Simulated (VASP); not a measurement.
VASP runs on ZnO (wurtzite) share one base input (PBE GGA, plane waves, VASP's PBE PAW potentials (set 64)) and change the settings named in each case.

File POSCAR:
```
ZnO
1
    1.6250000000    -2.8145830000     0.0000000000
    1.6250000000     2.8145830000     0.0000000000
    0.0000000000     0.0000000000     5.2100000000
Zn O
2 2
Direct
  0.6666670000   0.3333330000   0.5000000000
  0.3333330000   0.6666670000   0.0000000000
  0.6666670000   0.3333330000   0.8820000000
  0.3333330000   0.6666670000   0.3820000000
```

INCAR:
```
LMAXMIX = 4
ALGO = Normal
LASPH = T   # aspherical one-centre terms
LWAVE = F
SYSTEM = ZnO
SIGMA = 0.05   # width (eV)
ISMEAR = 0
ENCUT = 520   # plane-wave cut-off (eV)
LCHARG = F
GGA = PE   # PBE
ISIF = 2   # forces and stress, cell fixed
LREAL = F   # projection in real space or not
NELM = 100   # most electronic steps
PREC = Accurate
EDIFF = 1E-6
```

File KPOINTS:
```
Regular mesh
0
Gamma
 8 8 5
0 0 0
```

POTCAR, in this order: Zn O (PBE.64 set). Program: vasp_std.

```
change          E(σ→0) (eV/atom)  −TS (eV)
--------------  ----------------  --------
base run                 -4.4562    0.0000
NELECT = 35.5            -4.5505   -0.0034
NELECT = 35.9            -4.4828   -0.0013
NELECT = 35.98           -4.4620   -0.0005
NELECT = 36.02               ___   -0.0001
NELECT = 36.1            -4.3789   -0.0010
NELECT = 36.5            -3.9408   -0.0011
```

### Question
Fill in the missing entry.

### Answer

- NELECT = 36.02, E(σ→0) (eV/atom): -4.4434

Charged cells carry a uniform compensating background. Their energies depend on where the zero of the average potential is set, so the fall on removing electrons doesn't mean that the charged crystal is more stable. Their small −TS terms depend on how the 8 × 8 × 5 mesh samples the band edges.

Left out are runs that ran out of time, are held back, or changed the cell or the kind of run, fixed moments of cells without a moment, rows past the twelfth, gaps on odd meshes, pressures of charged cells and columns that move by less than the noise.

The compound is ZnO in the wurtzite structure. The cell was not relaxed at this level.
